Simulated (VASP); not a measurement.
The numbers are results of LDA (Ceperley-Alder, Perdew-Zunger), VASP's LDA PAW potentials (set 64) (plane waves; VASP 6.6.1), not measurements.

VASP input:

File POSCAR:
```
InSb
4.6071540
  0.0000000000   0.7071067549   0.7071067549
  0.7071067549   0.0000000000   0.7071067549
  0.7071067549   0.7071067549   0.0000000000
In Sb
1 1
direct
  1.0000000000   1.0000000000   1.0000000000
  0.2500000000   0.2500000000   0.2500000000
```

**INCAR**
```
ALGO  =  Normal
EDIFF  =  1E-7
ENCUT  =  400
ISIF  =  2
ISMEAR  =  0
LASPH  =  .TRUE.
LCHARG  =  .FALSE.
LMAXMIX  =  4
LORBIT  =  11
LREAL  =  .FALSE.
LWAVE  =  .TRUE.
NELM  =  100
PREC  =  Accurate
SIGMA  =  0.05
SYSTEM  =  InSb
```

### KPOINTS
```
Automatic
0
gamma
 11 11 11
```

File KPOINTS_OPT:
```
k-points along high-symmetry lines
16
Line-mode
Reciprocal
  0.000000   0.000000   0.000000 ! GAMMA
 -0.500000  -0.500000   0.000000 ! X

 -0.500000  -0.500000   0.000000 ! X
 -0.375000  -0.375000   0.250000 ! U

 -0.375000   0.000000   0.375000 ! K
  0.000000   0.000000   0.000000 ! GAMMA

  0.000000   0.000000   0.000000 ! GAMMA
  0.000000   0.000000   0.500000 ! L

  0.000000   0.000000   0.500000 ! L
 -0.500000  -0.250000   0.250000 ! W

 -0.500000  -0.250000   0.250000 ! W
 -0.500000  -0.500000   0.000000 ! X
```

POTCAR, in this order: In_d Sb (LDA.64 set). Program: vasp_std.

Output of the run:

**OSZICAR**
```
       N       E                     dE             d eps       ncg     rms          rms(c)
DAV:   1     0.102510210974E+03    0.10251E+03   -0.69624E+03  1456   0.113E+03
DAV:   2    -0.130320062410E+01   -0.10381E+03   -0.10171E+03  1526   0.283E+02
DAV:   3    -0.816956614333E+01   -0.68664E+01   -0.68317E+01  1891   0.828E+01
DAV:   4    -0.835246530829E+01   -0.18290E+00   -0.18284E+00  1709   0.163E+01
DAV:   5    -0.836157287115E+01   -0.91076E-02   -0.91074E-02  2102   0.292E+00    0.420E+00
DAV:   6    -0.823992905563E+01    0.12164E+00   -0.17781E-01  1958   0.730E+00    0.238E+00
DAV:   7    -0.821058431800E+01    0.29345E-01   -0.73815E-02  1861   0.283E+00    0.554E-01
DAV:   8    -0.820883675173E+01    0.17476E-02   -0.70049E-03  2075   0.116E+00    0.304E-01
DAV:   9    -0.820891002252E+01   -0.73271E-04   -0.51362E-04  1676   0.254E-01    0.604E-02
DAV:  10    -0.820890812343E+01    0.18991E-05   -0.24280E-05  1760   0.580E-02    0.300E-02
DAV:  11    -0.820891262586E+01   -0.45024E-05   -0.84787E-06  1621   0.364E-02    0.124E-02
DAV:  12    -0.820891256800E+01    0.57864E-07   -0.44438E-07  1826   0.836E-03
   1 F= -.82089126E+01 E0= -.82088834E+01  d E =-.583260E-04
       N       E                     dE             ncg
       N       E                     dE             ncg
```

OUTCAR:
```
------------------------ aborting loop because EDIFF is reached ----------------------------------------
  FORCE on cell =-STRESS in cart. coord.  units (eV):
  Direction    XX          YY          ZZ          XY          YZ          ZX
  --------------------------------------------------------------------------------------
  Total       -0.5458819     -0.5458819     -0.5458819      0.0000000      0.0000000      0.0000000
  in kB      -12.6481239    -12.6481239    -12.6481239      0.0000000      0.0000000      0.0000000
  external PRESSURE =     -12.6481239 kB  Pullay stress =       0.0000000 kB
  volume of cell :       69.15
      direct lattice vectors                 reciprocal lattice vectors
     0.000000000  3.257749714  3.257749714    -0.153480176  0.153480176  0.153480176
     3.257749714  0.000000000  3.257749714     0.153480176 -0.153480176  0.153480176
     3.257749714  3.257749714  0.000000000     0.153480176  0.153480176 -0.153480176
  FREE ENERGIE OF THE ION-ELECTRON SYSTEM (eV)
  ---------------------------------------------------
  free  energy   TOTEN  =        -8.2089125680 eV

  energy  without entropy=       -8.2088542420  energy(sigma->0) =       -8.20888340

 total charge

# of ion       s       p       d       tot
------------------------------------------
    1        0.888   0.708   9.860  11.456
    2        1.149   1.325   0.021   2.494
--------------------------------------------------
tot          2.037   2.033   9.881  13.951
```
(Selected blocks of OUTCAR.)

The compound is InSb in the zinc blende structure. This cell is one point of a volume scan, at 1.03 of the reference volume.
